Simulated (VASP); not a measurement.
OSZICAR of a VASP run on Cu3Au (L1_2):

File OSZICAR:
```
       N       E                     dE             d eps       ncg     rms          rms(c)
DAV:   1     0.356401350088E+03    0.35640E+03   -0.20010E+04  1892   0.278E+03
DAV:   2     0.130222041984E+02   -0.34338E+03   -0.33417E+03  1820   0.453E+02
DAV:   3    -0.207201221100E+02   -0.33742E+02   -0.32412E+02  2170   0.185E+02
DAV:   4    -0.217244514282E+02   -0.10043E+01   -0.99704E+00  2620   0.366E+01
DAV:   5    -0.217365879426E+02   -0.12137E-01   -0.12125E-01  2714   0.328E+00    0.185E+01
DAV:   6    -0.197418860814E+02    0.19947E+01   -0.26664E+01  2016   0.123E+02    0.730E+00
DAV:   7    -0.187691648013E+02    0.97272E+00   -0.71511E+00  2236   0.892E+01    0.616E+00
DAV:   8    -0.187213103776E+02    0.47854E-01   -0.45031E-01  2732   0.105E+01    0.374E+00
DAV:   9    -0.187094166641E+02    0.11894E-01   -0.29992E-01  2816   0.139E+01    0.188E+00
DAV:  10    -0.186863113478E+02    0.23105E-01   -0.12196E-01  2942   0.959E+00    0.169E-01
DAV:  11    -0.186870318362E+02   -0.72049E-03   -0.99801E-03  2498   0.109E+00    0.201E-01
DAV:  12    -0.186868628589E+02    0.16898E-03   -0.53704E-04  2806   0.346E-01    0.257E-02
DAV:  13    -0.186868604427E+02    0.24162E-05   -0.92902E-05  2550   0.934E-02    0.141E-02
DAV:  14    -0.186868610546E+02   -0.61195E-06   -0.49696E-06  1578   0.338E-02
   1 F= -.15725324E+02 E0= -.15725725E+02  d E =-.157253E+02
```

**Question.** Which electronic solver shows in the log?

**Answer.** It is blocked Davidson (ALGO = Normal, or the opening steps of other solvers). The INCAR had ALGO = Normal.

**Question.** Can the final energy be trusted as converged?

**Answer.** Self-consistency was reached. It stopped with EDIFF = 1E-6, NELM = 100, NSW = 40 and EDIFFG = -0.02 after 1 ionic step (LDA (Ceperley-Alder, Perdew-Zunger), plane waves, VASP's LDA PAW potentials (set 64)).

The compound is Cu3Au in the L1_2 structure. This run is a relaxation under an external pressure of 10 GPa (PSTRESS = 100), so F and E0 in the last line include the pV term and are enthalpies. The energy without it is that of the last DAV line, -18.687 eV.
